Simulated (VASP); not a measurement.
# Bi with LDA: from relaxation to properties, part 2 of 6

Wanted: the relaxed cell of Bi and its properties. The start is a computed cell from the Materials Project.

VASP 6.6.1; LDA; plane waves and PAW (Bi_d).

Still holding for the runs below: The k-mesh is coarse for a metal.

So far. Step 3 (Full relaxation (LDA)): It ends with a largest force of 0.003 eV/Å and a pressure of 0.02 GPa.

The starting crystal is not the ambient structure of Bi (space group No. 166); it is a model or a phase of other conditions.

## Step 4: Second relaxation

A relaxation keeps the plane waves of the cell it began with, so it is repeated from the new cell, on a basis made for it.

Contents of INCAR:

```
SYSTEM = Bi
PREC = Accurate
ENCUT = 400
EDIFF = 1E-06
NELM = 100
ISMEAR = 1
SIGMA = 0.2
LREAL = .FALSE.
ALGO = Normal
GGA = CA
NBANDS = 37
LORBIT = 11
LWAVE = .FALSE.
LCHARG = .FALSE.
KPAR = 4
IBRION = 2
NSW = 60
ISIF = 3
EDIFFG = -0.01
```

Contents of POSCAR:

```
Bi
1.0
    4.6229055055      0.0000000000      0.0615993138
    0.0000000000      4.5171426229      0.0000000000
   -0.2590973091      0.0000000000      6.2564128129
Bi
4
Direct
    0.7502986685      0.7500000000      0.7511330606
    0.2497013315      0.2500000000      0.2488669394
    0.7489612732      0.7500000000      0.2511336407
    0.2510387268      0.2500000000      0.7488663593
```

Contents of KPOINTS:

```
Automatic mesh
0
Gamma
4 4 3
0 0 0
```

Potentials, in the order of the species: Bi_d (LDA family, release 64).

The run is started by

```bash
$ mpirun -np 4 vasp_std
```

Log:

```text
[... set-up lines as in an earlier step ...]
 entering main loop
       N       E                     dE             d eps       ncg     rms          rms(c)
DAV:   1     0.680195491962E+03    0.68020E+03   -0.27728E+04  1554   0.172E+03
DAV:   2     0.580790615131E+02   -0.62212E+03   -0.61244E+03  1575   0.505E+02
DAV:   3    -0.149759620377E+02   -0.73055E+02   -0.71641E+02  1824   0.195E+02
DAV:   4    -0.181714042349E+02   -0.31954E+01   -0.31826E+01  1773   0.442E+01
DAV:   5    -0.183294108250E+02   -0.15801E+00   -0.15798E+00  2020   0.867E+00    0.126E+00
DAV:   6    -0.183102505666E+02    0.19160E-01   -0.57208E-02  2182   0.182E+00    0.733E-01
DAV:   7    -0.183012173872E+02    0.90332E-02   -0.25849E-02  1967   0.154E+00    0.154E-01
DAV:   8    -0.183010020644E+02    0.21532E-03   -0.50498E-03  1876   0.788E-01    0.476E-02
DAV:   9    -0.183008890138E+02    0.11305E-03   -0.55547E-04  1903   0.268E-01    0.118E-02
DAV:  10    -0.183008904915E+02   -0.14777E-05   -0.25928E-05  2200   0.532E-02    0.333E-03
DAV:  11    -0.183008905477E+02   -0.56143E-07   -0.23677E-06  1253   0.197E-02
   1 F= -.18300891E+02 E0= -.18303075E+02  d E =-.183009E+02
 curvature:   0.00 expect dE= 0.000E+00 dE for cont linesearch  0.000E+00
 trial: gam= 0.00000 g(F)=  0.183E-05 g(S)=  0.696E-04 ort = 0.000E+00 (trialstep = 0.100E+01)
 search vector abs. value=  0.714E-04
 bond charge predicted
       N       E                     dE             d eps       ncg     rms          rms(c)
DAV:   1    -0.183014640945E+02   -0.57360E-03   -0.19500E-02  1743   0.103E+00    0.108E-01
DAV:   2    -0.183010840231E+02    0.38007E-03   -0.99036E-04  1734   0.376E-01    0.628E-02
DAV:   3    -0.183008988840E+02    0.18514E-03   -0.60850E-04  1793   0.240E-01    0.118E-02
DAV:   4    -0.183009048015E+02   -0.59175E-05   -0.10180E-04  1699   0.115E-01    0.528E-03
DAV:   5    -0.183009045785E+02    0.22292E-06   -0.37906E-06  1447   0.214E-02
   2 F= -.18300905E+02 E0= -.18303158E+02  d E =-.140309E-04
 trial-energy change:   -0.000014  1 .order   -0.000017   -0.000071    0.000037
 step:   0.6561(harm=  0.6561)  dis= 0.00009  next Energy=   -18.300914 (dE=-0.234E-04)
 bond charge predicted
       N       E                     dE             d eps       ncg     rms          rms(c)
DAV:   1    -0.183009792788E+02   -0.74477E-04   -0.23345E-03  1743   0.360E-01    0.374E-02
DAV:   2    -0.183009340145E+02    0.45264E-04   -0.11814E-04  1729   0.130E-01    0.217E-02
DAV:   3    -0.183009117671E+02    0.22247E-04   -0.72334E-05  1833   0.832E-02    0.404E-03
DAV:   4    -0.183009124878E+02   -0.72072E-06   -0.12270E-05  1659   0.399E-02    0.179E-03
DAV:   5    -0.183009124495E+02    0.38352E-07   -0.32256E-07   882   0.720E-03
   3 F= -.18300912E+02 E0= -.18303143E+02  d E =-.219018E-04
 curvature:  -0.33 expect dE=-0.907E-05 dE for cont linesearch -0.152E-06
 trial: gam= 0.46771 g(F)=  0.260E-05 g(S)=  0.250E-04 ort =-0.576E-05 (trialstep = 0.931E+00)
 search vector abs. value=  0.379E-04
 reached required accuracy - stopping structural energy minimisation
```

The job ended after 30 s (4 MPI ranks of AMD EPYC 7R43, shared host; peak memory 0.61 GiB; 2 min of CPU time).

OUTCAR, selected parts (step 4):

```text
  LATTYP: Found a simple monoclinic cell.
 ALAT       =     4.6233158867
 B/A-ratio  =     0.9770352564
 C/A-ratio  =     1.3543905882
 COS(beta)  =    -0.0280617263

 Found     21 irreducible k-points:

   dimension x,y,z NGX =    30 NGY =   30 NGZ =   42
   dimension x,y,z NGXF=    60 NGYF=   60 NGZF=   84

   ENCUT  =  400.0 eV  29.40 Ry    5.42 a.u.   7.54  7.37 10.21*2*pi/ulx,y,z

   NELECT =      60.0000    total number of electrons

 E-fermi :   7.0296

 k-point     1 :       0.0000    0.0000    0.0000
  band No.  band energies     occupation
    ...
     26       3.4553      2.00000
     27       3.6983      2.00000
     28       5.1474      2.00000
     29       5.5881      2.00000
     30       5.7686      2.00000
     31       9.5197     -0.00000
     32       9.8469     -0.00000
     33       9.9344     -0.00000
     34      10.7989     -0.00000
     35      12.0672      0.00000
    ...

 k-point     2 :       0.2500    0.0000    0.0000
  band No.  band energies     occupation
    ...
     26       4.1518      2.00000
     27       4.2587      2.00000
     28       4.5120      2.00000
     29       6.3587      2.00002
     30       6.3870      2.00005
     31       7.9864     -0.00000
     32       8.1564     -0.00000
     33      10.4094     -0.00000
     34      10.4234     -0.00000
     35      10.9819     -0.00000
    ...

  Total       -0.0152688      0.0119821      0.0325895      0.0000000      0.0000000      0.0178530
  in kB       -0.1871939      0.1468996      0.3995436      0.0000000      0.0000000      0.2188752
  external PRESSURE =       0.1197498 kB  Pullay stress =       0.0000000 kB

  energy-cutoff  :      400.00
  volume of cell :      130.68
      direct lattice vectors                 reciprocal lattice vectors
     4.622787754  0.000000000  0.062493431     0.216199178  0.000000000  0.008914357
     0.000000000  4.518185566  0.000000000     0.000000000  0.221327784  0.000000000
    -0.257840221  0.000000000  6.253378188    -0.002160597  0.000000000  0.159824479

 POSITION                                       TOTAL-FORCE (eV/Angst)
 -----------------------------------------------------------------------------------
      3.27480      3.38864      4.74394        -0.000129      0.000000     -0.002644
      1.09015      1.12955      1.57193         0.000129      0.000000      0.002644
      3.39763      3.38864      1.61716         0.003457      0.000000     -0.002829
      0.96732      1.12955      4.69871        -0.003457      0.000000      0.002829
 -----------------------------------------------------------------------------------
    total drift:                                0.000000     -0.000000     -0.000000

  FREE ENERGIE OF THE ION-ELECTRON SYSTEM (eV)
  ---------------------------------------------------
  free  energy   TOTEN  =       -18.3009124495 eV

  energy  without entropy=      -18.3076038171  energy(sigma->0) =      -18.30314291

 total charge
# of ion       s       p       d       tot
------------------------------------------
    1        1.536   1.367   9.917  12.820
    2        1.536   1.367   9.917  12.820
    3        1.536   1.367   9.917  12.820
    4        1.536   1.367   9.917  12.820
--------------------------------------------------
tot          6.146   5.468  39.666  51.280

[... 4 parts as in an earlier step ...]

[... 7 further parts left out ...]
```

Little changed from the start: no atom moved by 0.005 Å and no cell edge by 0.1 %.

Numbers from this step:

* energy at zero smearing: -18.30 eV
* Fermi energy: 7.030 eV
* pressure: 0.01197 GPa
* SCF cycles over all ionic steps: 21

It ends with a largest force of 0.004 eV/Å and a pressure of 0.01 GPa. The volume moved by only 0.03 %, so the volume is settled.

## Step 5: Single point with fields (LDA)

A single point on the relaxed cell gives a clean self-consistent state, with density, ELF and potential written out.

INCAR, as its differences from that of step 4:

```diff
@@ -13,7 +13,5 @@
 LWAVE = .FALSE.
-LCHARG = .FALSE.
-KPAR = 4
-IBRION = 2
-NSW = 60
-ISIF = 3
-EDIFFG = -0.01
+LCHARG = .TRUE.
+ISIF = 2
+LELF = .TRUE.
+LVHAR = .TRUE.
```

Contents of POSCAR:

```
Bi
1.0
    4.6227877543      0.0000000000      0.0624934305
    0.0000000000      4.5181855656      0.0000000000
   -0.2578402214      0.0000000000      6.2533781884
Bi
4
Direct
    0.7502975842      0.7500000000      0.7511220644
    0.2497024158      0.2500000000      0.2488779356
    0.7489804145      0.7500000000      0.2511212167
    0.2510195855      0.2500000000      0.7488787833
```

KPOINTS is that of step 4.

The run is started by

```bash
$ mpirun -np 4 vasp_std
```

Log:

```text
[banner, memory and clock lines left out]
running    4 mpi-ranks, on    1 nodes
 distrk:  each k-point on    4 cores,    1 groups
 distr:  one band on    1 cores,    4 groups

 POSCAR found type information on POSCAR Bi
 POSCAR found :  1 types and       4 ions
 LDA part: xc-table for (Slater(with rela. corr.)+CA(PZ))
 , standard interpolation
|                                                                             |
|           W    W    AA    RRRRR   N    N  II  N    N   GGGG   !!!           |
|           W    W   A  A   R    R  NN   N  II  NN   N  G    G  !!!           |
|           W    W  A    A  R    R  N N  N  II  N N  N  G       !!!           |
|           W WW W  AAAAAA  RRRRR   N  N N  II  N  N N  G  GGG   !            |
|           WW  WW  A    A  R   R   N   NN  II  N   NN  G    G                |
|           W    W  A    A  R    R  N    N  II  N    N   GGGG   !!!           |
|                                                                             |
|     The number of bands has been changed from the values supplied in        |
|     The orbitals not found in the WAVECAR file will be initialized with     |
|     random numbers, which is usually adequate. For correlated               |
|     calculations, however, you should redo the groundstate calculation.     |
|     I found NBANDS = 37. Now, NBANDS = 40.                                  |
|                                                                             |

 POSCAR, INCAR and KPOINTS ok, starting setup
 FFT: planning ... GRIDC
 FFT: planning ... GRID_SOFT
 FFT: planning ... GRID
 WAVECAR not read
 entering main loop
       N       E                     dE             d eps       ncg     rms          rms(c)
DAV:   1     0.681900352048E+03    0.68190E+03   -0.27140E+04  1680   0.159E+03
DAV:   2     0.573181802400E+02   -0.62458E+03   -0.61012E+03  1680   0.484E+02
DAV:   3    -0.150655855485E+02   -0.72384E+02   -0.71090E+02  1968   0.184E+02
DAV:   4    -0.181629199730E+02   -0.30973E+01   -0.30933E+01  1952   0.415E+01
DAV:   5    -0.183298653947E+02   -0.16695E+00   -0.16694E+00  2280   0.843E+00    0.126E+00
DAV:   6    -0.183102474901E+02    0.19618E-01   -0.54807E-02  2392   0.172E+00    0.734E-01
DAV:   7    -0.183012109741E+02    0.90365E-02   -0.24014E-02  2216   0.139E+00    0.153E-01
DAV:   8    -0.183009796086E+02    0.23137E-03   -0.42883E-03  2120   0.678E-01    0.390E-02
DAV:   9    -0.183009024890E+02    0.77120E-04   -0.39832E-04  2088   0.211E-01    0.119E-02
DAV:  10    -0.183009036601E+02   -0.11711E-05   -0.22128E-05  2440   0.395E-02    0.211E-03
DAV:  11    -0.183009037891E+02   -0.12900E-06   -0.16995E-06  1312   0.144E-02
   1 F= -.18300904E+02 E0= -.18303134E+02  d E =0.669190E-02
```

It took 18 s on 4 MPI ranks; peak memory 0.42 GiB; 69 s of CPU time.

From OUTCAR (step 5):

```text
   k-points           NKPTS =     21   k-points in BZ     NKDIM =     21   number of bands    NBANDS=     40

   NELECT =      60.0000    total number of electrons

 E-fermi :   7.0296

 k-point     1 :       0.0000    0.0000    0.0000
  band No.  band energies     occupation
    ...
     26       3.4553      2.00000
     27       3.6983      2.00000
     28       5.1473      2.00000
     29       5.5881      2.00000
     30       5.7687      2.00000
     31       9.5197     -0.00000
     32       9.8469     -0.00000
     33       9.9344     -0.00000
     34      10.7988     -0.00000
     35      12.0672      0.00000
    ...

  Total       -0.0177912      0.0110292      0.0229081      0.0000000      0.0000000      0.0190135
  in kB       -0.2181176      0.1352160      0.2808500      0.0000000      0.0000000      0.2331035
  external PRESSURE =       0.0659828 kB  Pullay stress =       0.0000000 kB

 POSITION                                       TOTAL-FORCE (eV/Angst)
 -----------------------------------------------------------------------------------
      3.27480      3.38864      4.74394        -0.000092      0.000000     -0.002204
      1.09015      1.12955      1.57193         0.000092     -0.000000      0.002204
      3.39763      3.38864      1.61716         0.002805     -0.000000     -0.002371
      0.96732      1.12955      4.69871        -0.002805     -0.000000      0.002371
 -----------------------------------------------------------------------------------
    total drift:                                0.000000      0.000000     -0.000000

  FREE ENERGIE OF THE ION-ELECTRON SYSTEM (eV)
  ---------------------------------------------------
  free  energy   TOTEN  =       -18.3009037891 eV

  energy  without entropy=      -18.3075956852  energy(sigma->0) =      -18.30313442

[... 7 parts as in an earlier step ...]

[... 9 further parts left out ...]
```

Numbers from this step:

```
SCF cycles : 11
bands      : 40
pressure   : 0.006598 GPa
```

Valence electrons inside each PAW sphere by angular momentum. Sphere charges, by row:

| atom | s (e) | p (e) | d (e) | tot (e) |
| --- | --- | --- | --- | --- |
| Bi1 | 1.536 | 1.367 | 9.917 | 12.82 |
| Bi2 | 1.536 | 1.367 | 9.917 | 12.82 |
| Bi3 | 1.536 | 1.367 | 9.917 | 12.82 |
| Bi4 | 1.536 | 1.367 | 9.917 | 12.82 |

ELF in the ac plane at fractional y = 0.250, with atoms of Bi within 0.2 Å of it. It is the smooth field of the valence electrons, not physical close to the nuclei.

Ten even steps from '_' (0.03) to '@' (0.55), each cell a mean:
```
==**########++--..________..
**##@@@@@@%%##++--..____..--
##@@@@####@@@@**==::__..::++
%%@@++====**@@##++::....--**
%%@@==##++**@@##++::....--**
%%@@##==++%%@@**==::....--**
##%%@@@@@@@@##++--..____::==
++##%%%%%%##**--..______..::
--++######**==::..________..
==**########++--..________..
**##@@@@@@%%##++--..____..--
##@@@@####@@@@**==::__..::++
%%@@++====##@@##++::....--**
%%@@==##==**@@##++::....--**
%%@@##==++%%@@**==::....--**
##%%@@@@@@@@##++--..____::++
++##%%%%%%##**--..______..--
--++######**==::..________..
```
Columns run along a (4.6 Å), rows up along c (6.3 Å). Atoms in or near the plane, at fractional coordinates: Bi at (0.25, 0.25), Bi at (0.25, 0.75).

Electrostatic potential energy in the ac plane at fractional y = 0.250, with atoms of Bi within 0.2 Å of it. With pseudopotentials it is smooth inside the atoms' cores, unlike the true potential.

Values in eV, 18 rows by 14 columns, each cell a mean:
```
  2   0  -2  -3  -3  -2   0   2   3   4   4   4   4   3
  0  -5 -16 -26 -24 -13  -4   0   2   3   4   4   3   2
 -4 -23 -52 -71 -67 -45 -15  -2   1   3   3   3   3   1
-10 -45 -82 -96 -94 -72 -31  -4   1   3   3   3   2   0
-13 -52 -89 -97 -97 -77 -35  -4   1   3   3   3   2  -1
 -8 -37 -71 -89 -83 -57 -21  -2   1   3   3   3   2   0
 -2 -14 -34 -48 -42 -24  -6   0   2   3   4   3   3   1
  0  -2  -6 -10  -8  -4  -1   2   3   4   4   4   3   2
  2   1  -1  -2  -1   0   1   3   3   4   4   4   4   3
  2   0  -2  -3  -3  -2   0   2   3   4   4   4   4   3
 -1  -5 -16 -26 -24 -13  -3   1   2   3   4   4   3   2
 -4 -23 -53 -71 -67 -44 -15  -2   2   3   3   3   3   1
-10 -46 -83 -96 -94 -71 -30  -3   1   3   3   3   2   0
-13 -53 -90 -97 -96 -77 -34  -4   1   3   3   3   2  -1
 -8 -38 -72 -89 -83 -56 -20  -2   1   3   3   3   2   0
 -3 -14 -34 -48 -42 -23  -6   0   2   3   4   3   3   1
  0  -2  -6 -10  -8  -4  -1   2   3   4   4   4   3   2
  2   1  -1  -2  -1   0   1   3   3   4   4   4   4   3
```
Columns run along a (4.6 Å; values clipped at the 3rd and 97th percentile), rows up along c (6.3 Å). Atoms in or near the plane, at fractional coordinates: Bi at (0.25, 0.25), Bi at (0.25, 0.75).

Valence density in the ac plane at fractional y = 0.250, with atoms of Bi within 0.2 Å of it. It is the smooth field of the valence electrons, not physical close to the nuclei.

Ten steps, logarithmic in the rise over the least value, from '_' (0.02 × 1e0 e/Å³) to '@' (9.21 × 1e0 e/Å³), each cell a mean:
```
..::::----::....____________
..--==++++==::..__________..
::==**####**==::..________..
--**%%@@@@##++::..______....
==**%%@@@@%%++--..______..::
--++##%%%%##==::..________..
::==++****==--..__________..
..::--------::..____________
....::::::::..______________
..::::----::....____________
..--==++++==::..__________..
::==**####**==::..________..
--**%%@@@@##++::..______....
==**%%@@@@%%++--..______..::
--++##%%%%**==::..______....
::==++****==--..__________..
..::--------::..____________
....::::::::..______________
```
Columns run along a (4.6 Å), rows up along c (6.3 Å). Atoms in or near the plane, at fractional coordinates: Bi at (0.25, 0.25), Bi at (0.25, 0.75).

In this run the pressure is 0.01 GPa, small enough to go on; single stress components reach 0.03 GPa.

[end of part 2 of 6]

[Lines on the potential files, build, host, timing and source positions are cut from VASP's logs without a mark.]

[Logs are printed without paths, hosts, clocks, repeated set-up lines and the standing remarks that a program may print on its own settings, such as how far it seeks lower states.]

[Hosts, paths, dates, database ids (printed as entryN), source tags and the programs' standing remarks are cut or masked in the printed files.]

[A measured line is paired with the nearest computed mode of its activity, which favours agreement.]

[In band tables of VASP the shares of atoms and orbitals are scaled to a sum of 1 inside the atoms' spheres.]
